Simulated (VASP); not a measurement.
**RbBe2Br4Cl (a cell with a defect): single point with PBE**

RbBe2Br4Cl (a cell with a defect):

```
Br Be Cl Rb
1.0
     4.88063    2.88894   -0.00798
     4.91119   -2.86403   -0.04042
     0.16807   -0.08390   -7.38548
Br Be Cl Rb
4 2 1 1
Direct
  0.32302 0.32203 0.16433
  0.55942 0.92816 0.46422
  0.66544 0.67012 0.88599
  0.05163 0.32101 0.52464
  0.72065 0.61035 0.63752
  0.39623 0.30810 0.41432
  0.45858 0.52858 0.53544
  0.99017 0.98580 0.99785
```

The cell was built by a generator and needn't be a form met in nature.

- Program: VASP 6.6.1
- Task: single point
- Functional: PBE
- Potentials or basis: VASP PAW PBE potentials, release 64 (Br, Be, Cl, Rb_sv)
- Cutoff: 520 eV
- k mesh: 3 × 3 × 2
- Occupations: gaussian, width 0.1 eV
- Spin: no spin polarisation
- Dipole correction: no
- Further INCAR settings: ALGO = Normal; EDIFF = 1e-06; NBANDS = 34

```json
{"Pressure": "17.9 GPa", "Largest force": "4.745 eV/Å", "Band gap on the k mesh": "3.65 eV, indirect (least direct gap 3.66 eV)"}
```

Forces on the atoms (eV/Å):
```
Br   0.413 -0.870  4.647
Br   1.741  3.671  1.452
Br   0.178 -0.482 -3.753
Br  -1.942 -0.918 -1.264
Be   0.140  0.387  1.524
Be  -0.474 -0.298 -0.531
Cl  -0.239 -1.475 -1.963
Rb   0.183 -0.015 -0.111
```

Stress tensor (GPa, compression positive):
```
17.21 -2.24  0.08
-2.24 18.70  0.14
 0.08  0.14 17.87
```

Levels at points of the mesh, in eV from the valence-band top:
| k point | band 22 | band 23 | band 24 | band 25 | band 26 | band 27 |
| --- | --- | --- | --- | --- | --- | --- |
| (0.00, 0.00, 0.00) | -1.11 | -0.96 | -0.02 | 3.65 | 4.53 | 4.81 |
| (0.00, 0.00, 0.50) | -1.56 | -1.02 | 0.00 | 4.51 | 4.77 | 5.28 |

Run time: 43 s on 1 thread of Intel(R) Xeon(R) 6975P-C (Granite Rapids) (shared host), peak memory 0.33 GiB.

Caveat: the k mesh is coarse (spacing up to 0.43 Å⁻¹), so the values aren't converged; so large a pressure means that the cell lies far from this level's equilibrium, or that cutoff or potentials fall short. PBE gaps usually lie below the measured ones, often by a third to a half.
